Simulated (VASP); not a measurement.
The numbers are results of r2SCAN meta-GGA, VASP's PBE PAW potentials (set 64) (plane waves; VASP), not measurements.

VASP input:

File POSCAR:
```
Sn
1.0
  0.0000000000   3.2823281962   3.2823281962
  3.2823281962   0.0000000000   3.2823281962
  3.2823281962   3.2823281962   0.0000000000
Sn
2
Direct
  0.0000000000   0.0000000000   0.0000000000
  0.2500000000   0.2500000000   0.2500000000
```

INCAR:
```
# general
SYSTEM  = Sn
PREC    = Accurate
ENCUT   = 400   # plane-wave cut-off (eV)
LREAL   = .False.
LASPH   = .True.   # aspherical one-centre terms

# electronic loop
EDIFF   = 1E-6
NELM    = 100   # most electronic steps
ALGO    = Normal   # blocked Davidson
LMAXMIX = 4   # l cut-off of mixed one-centre charges
LMIXTAU = .True.

# smearing
ISMEAR  = 1   # Methfessel-Paxton
SIGMA   = 0.1   # width (eV)

# functional
METAGGA = R2SCAN

# ions
IBRION  = 2   # conjugate gradients
NSW     = 60   # most ionic steps
ISIF    = 3   # ions, shape and volume
EDIFFG  = -0.01   # ionic stop

# output
LWAVE   = .False.
LCHARG  = .False.
```

**KPOINTS**
```
Automatic mesh
0
Gamma
9 9 9
0 0 0
```

POTCAR, in this order: Sn_d (PBE.64 set). Program: vasp_std.

Output of the run:

### OSZICAR
```
       N       E                     dE             d eps       ncg     rms          rms(c)
DAV:   1     0.151515179808E+03    0.15152E+03   -0.13527E+04  1262   0.195E+03
DAV:   2    -0.347096222439E+02   -0.18622E+03   -0.18414E+03  1264   0.404E+02
DAV:   3    -0.530825235309E+02   -0.18373E+02   -0.18241E+02  1384   0.143E+02
DAV:   4    -0.536876499930E+02   -0.60513E+00   -0.60457E+00  1414   0.284E+01
DAV:   5    -0.537134801061E+02   -0.25830E-01   -0.25830E-01  1750   0.520E+00    0.472E+00
DAV:   6    -0.496495958794E+02    0.40639E+01   -0.13686E+00  1366   0.215E+01    0.228E+00
DAV:   7    -0.490111096085E+02    0.63849E+00   -0.49757E-01  1318   0.863E+00    0.888E-01
DAV:   8    -0.495702385899E+02   -0.55913E+00   -0.36799E-01  1266   0.577E+00    0.384E-01
DAV:   9    -0.494773096241E+02    0.92929E-01   -0.21975E-02  1304   0.133E+00    0.266E-01
DAV:  10    -0.494776347501E+02   -0.32513E-03   -0.29230E-03  1292   0.548E-01    0.237E-01
DAV:  11    -0.494809386599E+02   -0.33039E-02   -0.46888E-03  1270   0.742E-01    0.528E-02
DAV:  12    -0.494885320112E+02   -0.75934E-02   -0.28851E-03  1264   0.533E-01    0.306E-02
DAV:  13    -0.494890664149E+02   -0.53440E-03   -0.11497E-04  1420   0.989E-02    0.277E-02
DAV:  14    -0.494896686932E+02   -0.60228E-03   -0.11291E-04  1260   0.118E-01    0.114E-02
DAV:  15    -0.494898129848E+02   -0.14429E-03   -0.14771E-04  1262   0.101E-01    0.845E-03
DAV:  16    -0.494898404228E+02   -0.27438E-04   -0.18842E-05  1068   0.375E-02    0.209E-03
DAV:  17    -0.494898588679E+02   -0.18445E-04   -0.25039E-06  1046   0.184E-02    0.873E-04
DAV:  18    -0.494898571155E+02    0.17524E-05   -0.16619E-07   670   0.545E-03    0.657E-04
DAV:  19    -0.494898574862E+02   -0.37073E-06   -0.90867E-08   630   0.356E-03
   1 F= -.49489857E+02 E0= -.49489835E+02  d E =-.494899E+02
```

**OUTCAR**
```
------------------------ aborting loop because EDIFF is reached ----------------------------------------
  FORCE on cell =-STRESS in cart. coord.  units (eV):
  Direction    XX          YY          ZZ          XY          YZ          ZX
  --------------------------------------------------------------------------------------
  Total       -0.0035114     -0.0035114     -0.0035114     -0.0000000      0.0000000     -0.0000000
  in kB       -0.0795462     -0.0795462     -0.0795462     -0.0000000      0.0000000     -0.0000000
  external PRESSURE =      -0.0795462 kB  Pullay stress =       0.0000000 kB
  volume of cell :       70.73
      direct lattice vectors                 reciprocal lattice vectors
     0.000000000  3.282328196  3.282328196    -0.152330897  0.152330897  0.152330897
     3.282328196  0.000000000  3.282328196     0.152330897 -0.152330897  0.152330897
     3.282328196  3.282328196  0.000000000     0.152330897  0.152330897 -0.152330897
 POSITION                                       TOTAL-FORCE (eV/Angst)
 -----------------------------------------------------------------------------------
      0.00000      0.00000      0.00000         0.000000      0.000000      0.000000
      1.64116      1.64116      1.64116        -0.000000     -0.000000     -0.000000
 -----------------------------------------------------------------------------------
    total drift:                                0.000000     -0.000000      0.000000
  FREE ENERGIE OF THE ION-ELECTRON SYSTEM (eV)
  ---------------------------------------------------
  free  energy   TOTEN  =       -49.4898574862 eV

  energy  without entropy=      -49.4897907356  energy(sigma->0) =      -49.48983524

 reached required accuracy - stopping structural energy minimisation
```
(Selected blocks of OUTCAR.)

The compound is Sn in the diamond structure, grey tin, stable below 13 °C. It was relaxed first. The start is the result of an earlier pass.
